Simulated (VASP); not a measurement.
Method: PBEsol GGA with spin-orbit coupling, VASP's PBE PAW potentials (set 64) (plane waves; VASP 6.6.1).

VASP input:

### INCAR
```
ALGO  =  Normal
EDIFF  =  1E-6
ENCUT  =  400
GGA  =  PS
GGA_COMPAT  =  .FALSE.
ISMEAR  =  0
LASPH  =  .TRUE.
LCHARG  =  .FALSE.
LMAXMIX  =  4
LREAL  =  .FALSE.
LSORBIT  =  .TRUE.
LWAVE  =  .FALSE.
MAGMOM  =  6*0
NELM  =  100
PREC  =  Accurate
SIGMA  =  0.05
SYSTEM  =  MoP
```

File POSCAR:
```
MoP
1
    3.2052163052     0.0000000202    -0.0000000000
   -1.6026086175     2.7757993880    -0.0000000000
    0.0000000000    -0.0000000000     3.1735465281
Mo P
1 1
Direct
  0.0000000000   0.0000000000   0.0000000000
  0.6666670000   0.3333330000   0.5000000000
```

File KPOINTS_OPT:
```
k-points along high-symmetry lines
5
Line-mode
Reciprocal
  0.000000   0.000000   0.000000 ! GAMMA
  0.500000   0.000000   0.000000 ! M

  0.500000   0.000000   0.000000 ! M
  0.333333   0.333333   0.000000 ! K

  0.333333   0.333333   0.000000 ! K
  0.000000   0.000000   0.000000 ! GAMMA

  0.000000   0.000000   0.000000 ! GAMMA
  0.000000   0.000000   0.500000 ! A

  0.000000   0.000000   0.500000 ! A
  0.500000   0.000000   0.500000 ! L

  0.500000   0.000000   0.500000 ! L
  0.333333   0.333333   0.500000 ! H

  0.333333   0.333333   0.500000 ! H
  0.000000   0.000000   0.500000 ! A

  0.500000   0.000000   0.500000 ! L
  0.500000   0.000000   0.000000 ! M

  0.333333   0.333333   0.500000 ! H
  0.333333   0.333333   0.000000 ! K
```

KPOINTS:
```
Regular mesh
0
Gamma
  12 12 10
```

POTCAR, in this order: Mo_sv P (PBE.64 set). Program: vasp_ncl.

Question: What does the run give for the energy per atom (σ→0), band gap (over mesh and band path)?

Answer: 
energy per atom (σ→0): -9.573 eV/atom
band gap (over mesh and band path): none (metal, semimetal or under 0.01 eV)

### OSZICAR
```
...
DAV:   7    -0.191628047730E+02    0.44798E-01   -0.23808E-01 10334   0.449E+00    0.430E+00
DAV:   8    -0.191472461991E+02    0.15559E-01   -0.37975E-02 10770   0.158E+00    0.619E-01
DAV:   9    -0.191471073166E+02    0.13888E-03   -0.76823E-04 11620   0.237E-01    0.236E-01
DAV:  10    -0.191470554011E+02    0.51916E-04   -0.89874E-05 10614   0.931E-02    0.130E-01
DAV:  11    -0.191470501878E+02    0.52132E-05   -0.82680E-05 11088   0.999E-02    0.229E-02
DAV:  12    -0.191470494523E+02    0.73557E-06   -0.42972E-06 10202   0.219E-02
   1 F= -.19147049E+02 E0= -.19146479E+02  d E =-.114012E-02  mag=     0.0000    -0.0000    -0.0000
       N       E                     dE             ncg
```

The structure was generated: MoP was put into the WC type (P-6m2), which is also its known structure. It was relaxed first, which changed the volume by -9 %.
